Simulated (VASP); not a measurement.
Method: HSE06 screened hybrid, VASP's PBE PAW potentials (set 64) (plane waves; VASP).

VASP ran on this input.

**KPOINTS**
```
K-points
0
gamma
1 1 1
```

POSCAR:
```
Ge63
23.1347910
  0.5000000010   0.0000000000   0.0000000000
  0.0000000000   0.5000000010   0.0000000000
  0.0000000000   0.0000000000   0.5000000010
Ge
63
Cart
  0.2500234580   0.0001865888   0.0001059061
  0.3134250532   0.0627567286   0.0631229874
  0.3748380161   0.1250076597   0.4998593370
  0.4371434790   0.1865614443   0.0629842745
  0.3749464362   0.4995642579   0.1253658215
  0.4371663529   0.0629632639   0.1866690329
  0.0000126903   0.0000372498   0.0000378409
  0.0623468457   0.0624355975   0.0623719575
  0.1252179176   0.1251919563   0.0005306705
  0.1879028533   0.1878228691   0.0627427932
  0.2500271600   0.2500139842   0.4999730452
  0.3122169870   0.3122504749   0.0626091845
  0.3749199456   0.3749531367   0.0004516108
  0.4376828098   0.4377415558   0.0624043977
  0.1251844883   0.0007008219   0.1252628663
  0.1878877814   0.0628302266   0.1879468288
  0.2498424164   0.1259965095   0.1260312500
  0.3094258927   0.1906066929   0.1905514834
  0.3740104065   0.2502571268   0.1259553511
  0.4373249282   0.3122157083   0.1878279067
  0.2500312347   0.0000042907   0.2500389876
  0.3121759882   0.0627772487   0.3121578292
  0.3740461000   0.1260704508   0.2502103429
  0.4374263904   0.1877193697   0.3123028320
  0.3747969391   0.0005747837   0.3748673811
  0.4376545972   0.0623589101   0.4377614891
  0.4999938005   0.2499706023   0.0000818206
  0.0627513845   0.3134751568   0.0629615006
  0.1250546030   0.3750556856   0.4998202960
  0.1865696781   0.4374279628   0.0629521720
  0.0004909130   0.1252036263   0.1252520987
  0.0627606895   0.1878397063   0.1878901140
  0.1259411355   0.2498021070   0.1259256043
  0.1903810694   0.3096144149   0.1903886142
  0.2501755668   0.3741041947   0.1258890268
  0.3121901010   0.4372553587   0.1878682529
  0.0000037789   0.0001218261   0.2500127356
  0.0629285435   0.0628114764   0.3134414540
  0.1259853698   0.1260234283   0.2499146735
  0.1905545391   0.1906201110   0.3095102778
  0.3096199078   0.3095436018   0.3096214400
  0.3741009542   0.3740682639   0.2498613836
  0.4371503111   0.4373415140   0.3134263689
  0.1252584203   0.4996151722   0.3749282356
  0.1866211407   0.0629416539   0.4372163356
  0.2502236323   0.1260183324   0.3740691529
  0.3123219928   0.1876523194   0.4374646633
  0.3741216130   0.2497356588   0.3741573150
  0.4372246455   0.3134730954   0.4372128467
  0.4995724312   0.3750021470   0.1252747672
  0.0628535300   0.4373621647   0.1866030025
  0.4999984836   0.2500036904   0.2500547303
  0.0625993275   0.3122876221   0.3122356899
  0.1259135237   0.3741347295   0.2502025208
  0.1878560246   0.4373125203   0.3122382154
  0.4996888635   0.1250734368   0.3749341968
  0.0628930234   0.1865609605   0.4372489787
  0.1259251136   0.2502812408   0.3741143510
  0.1876524750   0.3123470649   0.4375100476
  0.2498150403   0.3740503252   0.3741739492
  0.3134265076   0.4372888828   0.4372376061
  0.0003620596   0.3749974831   0.3748424775
  0.0623176684   0.4377440844   0.4376892057
```

**INCAR**
```
NELMIN  =  4
ISYM  =  0
SIGMA  =  0.05
LORBIT  =  10
LHFCALC  =  .TRUE.
AEXX  =  0.25
ALGO  =  Normal
ENCUT  =  400
LMAXMIX  =  4   # l cut-off of mixed one-centre charges
NELM  =  50   # most electronic steps
HFSCREEN  =  0.2   # 1/Angstrom
NUPDOWN  =  2
LREAL  =  Auto   # projection in real space or not
ISIF  =  0
LCHARG  =  .FALSE.
MAGMOM  =  63*0.0317
SYSTEM  =  Ge63
LASPH  =  .TRUE.
GGA  =  PE   # PBE
NELECT  =  254.0
PREC  =  Normal
ISMEAR  =  0   # Gaussian
LWAVE  =  .FALSE.
ISPIN  =  2   # spin-polarised
PRECFOCK  =  Fast
EDIFF  =  1E-5   # SCF stop (eV)
```

POTCAR, in this order: Ge (PBE.64 set). Program: vasp_gam. Read from the step before: WAVECAR.

Output

**OSZICAR**
```
       N       E                     dE             d eps       ncg     rms          rms(c)
DAV:   1    -0.319749688182E+03   -0.31975E+03   -0.20322E+01   648   0.113E+01    0.669E+00
DAV:   2    -0.319968079377E+03   -0.21839E+00   -0.71048E-01   684   0.126E+00    0.443E+00
DAV:   3    -0.319967300099E+03    0.77928E-03   -0.15992E-01   738   0.383E-01    0.263E+00
DAV:   4    -0.319970888005E+03   -0.35879E-02   -0.56119E-02   693   0.255E-01    0.155E+00
DAV:   5    -0.319981924885E+03   -0.11037E-01   -0.24012E-02   702   0.206E-01    0.914E-01
DAV:   6    -0.319996457107E+03   -0.14532E-01   -0.13995E-02   729   0.165E-01    0.549E-01
DAV:   7    -0.320001166209E+03   -0.47091E-02   -0.67534E-03   747   0.112E-01    0.330E-01
DAV:   8    -0.320001897545E+03   -0.73134E-03   -0.25145E-03   711   0.639E-02    0.200E-01
DAV:   9    -0.320002308161E+03   -0.41062E-03   -0.99124E-04   729   0.366E-02    0.124E-01
DAV:  10    -0.320002553711E+03   -0.24555E-03   -0.46537E-04   711   0.242E-02    0.796E-02
DAV:  11    -0.320002711896E+03   -0.15819E-03   -0.30274E-04   729   0.179E-02    0.532E-02
DAV:  12    -0.320002820116E+03   -0.10822E-03   -0.25320E-04   666   0.141E-02    0.384E-02
DAV:  13    -0.320002903031E+03   -0.82915E-04   -0.26657E-04   684   0.128E-02    0.309E-02
DAV:  14    -0.320002978545E+03   -0.75514E-04   -0.31344E-04   675   0.128E-02    0.281E-02
DAV:  15    -0.320003058136E+03   -0.79591E-04   -0.38496E-04   675   0.134E-02    0.284E-02
DAV:  16    -0.320003150087E+03   -0.91951E-04   -0.48086E-04   684   0.146E-02    0.304E-02
DAV:  17    -0.320003261318E+03   -0.11123E-03   -0.60310E-04   702   0.162E-02    0.333E-02
DAV:  18    -0.320003398295E+03   -0.13698E-03   -0.75368E-04   720   0.181E-02    0.369E-02
DAV:  19    -0.320003567538E+03   -0.16924E-03   -0.93502E-04   729   0.201E-02    0.408E-02
DAV:  20    -0.320003775684E+03   -0.20815E-03   -0.11488E-03   729   0.222E-02    0.450E-02
DAV:  21    -0.320004029232E+03   -0.25355E-03   -0.13943E-03   738   0.244E-02    0.493E-02
DAV:  22    -0.320004334070E+03   -0.30484E-03   -0.16672E-03   729   0.266E-02    0.535E-02
DAV:  23    -0.320004694578E+03   -0.36051E-03   -0.19579E-03   738   0.288E-02    0.576E-02
DAV:  24    -0.320005112547E+03   -0.41797E-03   -0.22509E-03   729   0.308E-02    0.612E-02
DAV:  25    -0.320005586154E+03   -0.47361E-03   -0.25256E-03   729   0.325E-02    0.642E-02
DAV:  26    -0.320006109116E+03   -0.52296E-03   -0.27580E-03   729   0.338E-02    0.664E-02
DAV:  27    -0.320006670430E+03   -0.56131E-03   -0.29246E-03   729   0.346E-02    0.676E-02
DAV:  28    -0.320007255022E+03   -0.58459E-03   -0.30072E-03   729   0.349E-02    0.678E-02
DAV:  29    -0.320007845397E+03   -0.59038E-03   -0.29977E-03   729   0.346E-02    0.670E-02
DAV:  30    -0.320008423877E+03   -0.57848E-03   -0.29004E-03   729   0.338E-02    0.654E-02
DAV:  31    -0.320008975097E+03   -0.55122E-03   -0.27313E-03   738   0.325E-02    0.630E-02
DAV:  32    -0.320009487750E+03   -0.51265E-03   -0.25138E-03   729   0.310E-02    0.603E-02
DAV:  33    -0.320009955594E+03   -0.46784E-03   -0.22739E-03   738   0.294E-02    0.573E-02
DAV:  34    -0.320010377286E+03   -0.42169E-03   -0.20351E-03   729   0.278E-02    0.544E-02
DAV:  35    -0.320010755480E+03   -0.37819E-03   -0.18153E-03   729   0.264E-02    0.517E-02
DAV:  36    -0.320011095481E+03   -0.34000E-03   -0.16256E-03   738   0.252E-02    0.493E-02
DAV:  37    -0.320011403697E+03   -0.30822E-03   -0.14687E-03   729   0.242E-02    0.474E-02
DAV:  38    -0.320011686730E+03   -0.28303E-03   -0.13459E-03   738   0.235E-02    0.458E-02
DAV:  39    -0.320011950365E+03   -0.26364E-03   -0.12501E-03   729   0.230E-02    0.447E-02
DAV:  40    -0.320012199065E+03   -0.24870E-03   -0.11769E-03   738   0.226E-02    0.437E-02
DAV:  41    -0.320012435877E+03   -0.23681E-03   -0.11171E-03   738   0.222E-02    0.429E-02
DAV:  42    -0.320012662396E+03   -0.22652E-03   -0.10660E-03   738   0.219E-02    0.421E-02
DAV:  43    -0.320012879046E+03   -0.21665E-03   -0.10158E-03   738   0.215E-02    0.413E-02
DAV:  44    -0.320013085266E+03   -0.20622E-03   -0.96417E-04   738   0.210E-02    0.403E-02
DAV:  45    -0.320013279974E+03   -0.19471E-03   -0.90682E-04   729   0.205E-02    0.391E-02
DAV:  46    -0.320013461818E+03   -0.18184E-03   -0.84453E-04   738   0.198E-02    0.377E-02
DAV:  47    -0.320013629502E+03   -0.16768E-03   -0.77592E-04   729   0.190E-02    0.362E-02
DAV:  48    -0.320013781973E+03   -0.15247E-03   -0.70378E-04   729   0.181E-02    0.345E-02
DAV:  49    -0.320013918675E+03   -0.13670E-03   -0.62921E-04   729   0.171E-02    0.326E-02
DAV:  50    -0.320014039474E+03   -0.12080E-03   -0.55508E-04   729   0.160E-02
   1 F= -.32001404E+03 E0= -.32001398E+03  d E =-.111636E-03  mag=     2.0000
```

File OUTCAR:
```
------------------------ aborting loop EDIFF was not reached (unconverged)  ----------------------------
  volume of cell :     1547.77
      direct lattice vectors                 reciprocal lattice vectors
    11.567395522  0.000000000  0.000000000     0.086449884  0.000000000  0.000000000
     0.000000000 11.567395522  0.000000000     0.000000000  0.086449884  0.000000000
     0.000000000  0.000000000 11.567395522     0.000000000  0.000000000  0.086449884
 POSITION                                       TOTAL-FORCE (eV/Angst)
 -----------------------------------------------------------------------------------
      5.78424      0.00432      0.00245        -0.146235      0.040795      0.076854
      7.25102      1.45186      1.46034         0.060377     -0.019412     -0.039135
      8.67180      2.89203     11.56414        -0.056025      0.061350      0.015194
     10.11322      4.31606      1.45713         0.029381     -0.040428     -0.037368
      8.67431     11.55731      2.90031        -0.072239     -0.000991      0.074062
     10.11375      1.45664      4.31855         0.025589     -0.023014     -0.085451
      0.00029      0.00086      0.00088        -0.023469      0.025236      0.037494
      1.44238      1.44443      1.44296         0.093789     -0.026175     -0.055996
      2.89689      2.89629      0.01228        -0.043322      0.008936      0.056899
      4.34709      4.34524      1.45154        -0.020551     -0.051208     -0.051859
      5.78433      5.78402     11.56677        -0.008647      0.004988      0.023593
      7.22307      7.22385      1.44845         0.058521      0.025057     -0.047755
      8.67369      8.67446      0.01045        -0.015178      0.037119      0.059279
     10.12570     10.12706      1.44371         0.030368     -0.092967     -0.053850
      2.89612      0.01621      2.89793        -0.029945      0.043483      0.031638
      4.34674      1.45356      4.34811        -0.021827     -0.038731     -0.064944
      5.78005      2.91490      2.91571        -0.121571      0.083804      0.096898
      7.15850      4.40965      4.40837         0.297070     -0.274288     -0.314494
      8.65265      5.78965      2.91395        -0.081640      0.117051      0.093441
     10.11742      7.22305      4.34536         0.034591      0.020048     -0.058399
      5.78442      0.00010      5.78460        -0.007879      0.014297      0.006353
      7.22213      1.45234      7.22171         0.054675     -0.024755      0.004050
      8.65348      2.91661      5.78856        -0.088470      0.085300      0.153103
     10.11977      4.34285      7.22506         0.025078     -0.047909      0.001401
      8.67085      0.01330      8.67248        -0.001397      0.052719      0.049141
     10.12505      1.44266     10.12752         0.035055     -0.024909     -0.115076
     11.56725      5.78302      0.00189        -0.056225      0.140687      0.075263
      1.45174      7.25218      1.45660         0.019733     -0.116357     -0.042680
      2.89311      8.67683     11.56324        -0.050521      0.049553      0.008928
      4.31625     10.11980      1.45639         0.120538     -0.022000     -0.043946
      0.01136      2.89656      2.89768        -0.007711      0.064186      0.076314
      1.45196      4.34563      4.34680         0.023535     -0.049526     -0.058582
      2.91362      5.77912      2.91326        -0.066465      0.019936      0.016301
      4.40443      7.16286      4.40460        -0.062329      0.071739     -0.204908
      5.78776      8.65482      2.91242        -0.018596      0.060527      0.016057
      7.22245     10.11581      4.34629         0.054672     -0.022479     -0.059681
      0.00009      0.00282      5.78399        -0.055465      0.046901      0.207752
      1.45584      1.45313      7.25140         0.012761     -0.035188     -0.140747
      2.91465      2.91553      5.78172        -0.075193     -0.010180      0.042499
      4.40844      4.40996      7.16046        -0.052426     -0.152487      0.041306
      7.16299      7.16123      7.16303         0.159835      0.050272      0.042174
      8.65475      8.65399      5.78049         0.003865      0.070983      0.044830
     10.11338     10.11780      7.25105         0.034455     -0.017127     -0.145626
      2.89783     11.55849      8.67389        -0.068389     -0.013032      0.069860
      4.31744      1.45614     10.11491         0.130694     -0.034894     -0.035864
      5.78887      2.91541      8.65401        -0.023219     -0.013099      0.102949
      7.22550      4.34130     10.12065         0.043974     -0.037633     -0.048692
      8.65523      5.77758      8.65605         0.012200      0.020046      0.098775
     10.11510      7.25213     10.11483         0.028276     -0.125959     -0.038087
     11.55750      8.67560      2.89821        -0.051871      0.019162      0.034064
      1.45410     10.11828      4.31702         0.041169     -0.041710     -0.036962
     11.56736      5.78378      5.78496        -0.017141      0.005992      0.005469
      1.44822      7.22471      7.22351         0.063306     -0.005704     -0.021674
      2.91298      8.65553      5.78838        -0.061604      0.054301      0.112027
      4.34601     10.11713      7.22357         0.009616     -0.056263     -0.019885
     11.56020      2.89355      8.67402        -0.061330     -0.000035      0.055574
      1.45502      4.31605     10.11566         0.034210      0.016893     -0.058146
      2.91325      5.79020      8.65506        -0.086594      0.080099      0.103979
      4.34130      7.22608     10.12170         0.018348     -0.011041     -0.077043
      5.77942      8.65358      8.65644        -0.082162      0.076015      0.098116
      7.25106     10.11659     10.11540        -0.000543     -0.034584     -0.056677
      0.00838      8.67549      8.67190         0.006867      0.061028      0.071258
      1.44171     10.12712     10.12585         0.073629     -0.064415     -0.089367
 -----------------------------------------------------------------------------------
    total drift:                                0.013479      0.003338      0.034900
  FREE ENERGIE OF THE ION-ELECTRON SYSTEM (eV)
  ---------------------------------------------------
  free  energy   TOTEN  =      -320.0140394741 eV

  energy  without entropy=     -320.0139278384  energy(sigma->0) =     -320.01398366

  exchange ACFDT corr.  =         0.00000000  see jH, gK, PRB 81, 115126

 total charge

# of ion       s       p       d       tot
------------------------------------------
    1        1.138   1.228   0.055   2.422
    2        1.141   1.235   0.057   2.434
    3        1.141   1.259   0.058   2.458
    4        1.141   1.234   0.057   2.432
    5        1.140   1.260   0.058   2.458
    6        1.141   1.235   0.057   2.434
    7        1.166   1.252   0.057   2.475
    8        1.154   1.246   0.058   2.458
    9        1.143   1.254   0.059   2.456
   10        1.153   1.255   0.058   2.466
   11        1.167   1.250   0.058   2.475
   12        1.153   1.254   0.058   2.465
   13        1.143   1.254   0.059   2.456
   14        1.154   1.247   0.058   2.459
   15        1.141   1.256   0.059   2.456
   16        1.152   1.255   0.058   2.466
   17        1.146   1.239   0.056   2.442
   18        1.199   1.091   0.042   2.332
   19        1.145   1.239   0.056   2.440
   20        1.152   1.254   0.058   2.465
   21        1.167   1.251   0.058   2.475
   22        1.153   1.255   0.058   2.466
   23        1.149   1.235   0.056   2.440
   24        1.153   1.254   0.058   2.465
   25        1.141   1.255   0.059   2.455
...
```
(Selected blocks of OUTCAR.)

**stdout**
```
...
DAV:  31    -0.320008975097E+03   -0.55122E-03   -0.27313E-03   738   0.325E-02    0.630E-02
DAV:  32    -0.320009487750E+03   -0.51265E-03   -0.25138E-03   729   0.310E-02    0.603E-02
DAV:  33    -0.320009955594E+03   -0.46784E-03   -0.22739E-03   738   0.294E-02    0.573E-02
DAV:  34    -0.320010377286E+03   -0.42169E-03   -0.20351E-03   729   0.278E-02    0.544E-02
DAV:  35    -0.320010755480E+03   -0.37819E-03   -0.18153E-03   729   0.264E-02    0.517E-02
DAV:  36    -0.320011095481E+03   -0.34000E-03   -0.16256E-03   738   0.252E-02    0.493E-02
DAV:  37    -0.320011403697E+03   -0.30822E-03   -0.14687E-03   729   0.242E-02    0.474E-02
DAV:  38    -0.320011686730E+03   -0.28303E-03   -0.13459E-03   738   0.235E-02    0.458E-02
DAV:  39    -0.320011950365E+03   -0.26364E-03   -0.12501E-03   729   0.230E-02    0.447E-02
DAV:  40    -0.320012199065E+03   -0.24870E-03   -0.11769E-03   738   0.226E-02    0.437E-02
DAV:  41    -0.320012435877E+03   -0.23681E-03   -0.11171E-03   738   0.222E-02    0.429E-02
DAV:  42    -0.320012662396E+03   -0.22652E-03   -0.10660E-03   738   0.219E-02    0.421E-02
DAV:  43    -0.320012879046E+03   -0.21665E-03   -0.10158E-03   738   0.215E-02    0.413E-02
DAV:  44    -0.320013085266E+03   -0.20622E-03   -0.96417E-04   738   0.210E-02    0.403E-02
DAV:  45    -0.320013279974E+03   -0.19471E-03   -0.90682E-04   729   0.205E-02    0.391E-02
DAV:  46    -0.320013461818E+03   -0.18184E-03   -0.84453E-04   738   0.198E-02    0.377E-02
DAV:  47    -0.320013629502E+03   -0.16768E-03   -0.77592E-04   729   0.190E-02    0.362E-02
DAV:  48    -0.320013781973E+03   -0.15247E-03   -0.70378E-04   729   0.181E-02    0.345E-02
DAV:  49    -0.320013918675E+03   -0.13670E-03   -0.62921E-04   729   0.171E-02    0.326E-02
DAV:  50    -0.320014039474E+03   -0.12080E-03   -0.55508E-04   729   0.160E-02

 -----------------------------------------------------------------------------
|                                                                             |
|           W    W    AA    RRRRR   N    N  II  N    N   GGGG   !!!           |
|           W    W   A  A   R    R  NN   N  II  NN   N  G    G  !!!           |
|           W    W  A    A  R    R  N N  N  II  N N  N  G       !!!           |
|           W WW W  AAAAAA  RRRRR   N  N N  II  N  N N  G  GGG   !            |
|           WW  WW  A    A  R   R   N   NN  II  N   NN  G    G                |
|           W    W  A    A  R    R  N    N  II  N    N   GGGG   !!!           |
|                                                                             |
|     The electronic self-consistency was not achieved in the given           |
|     number of steps (NELM). The forces and other quantities evaluated       |
|     might not be reliable so examine the results carefully. If you find     |
|     spurious results, we suggest increasing NELM, if you were close to      |
|     convergence or switching to a different ALGO or adjusting the           |
|     density mixing parameters otherwise.                                    |
|                                                                             |
 -----------------------------------------------------------------------------

   1 F= -.32001404E+03 E0= -.32001398E+03  d E =-.111636E-03  mag=     2.0000
```

The run did not converge; its last values are not results.

The cell is charged, with a uniform compensating background. The supercell is sampled at Γ alone, which is coarse: total energies, pressure and levels can be off, energies of defects by several tenths of an eV.

The cell is a supercell with a defect, built from Ge (diamond): vac_Ge, charge -2. The cell's shape comes from a PBE relaxation.
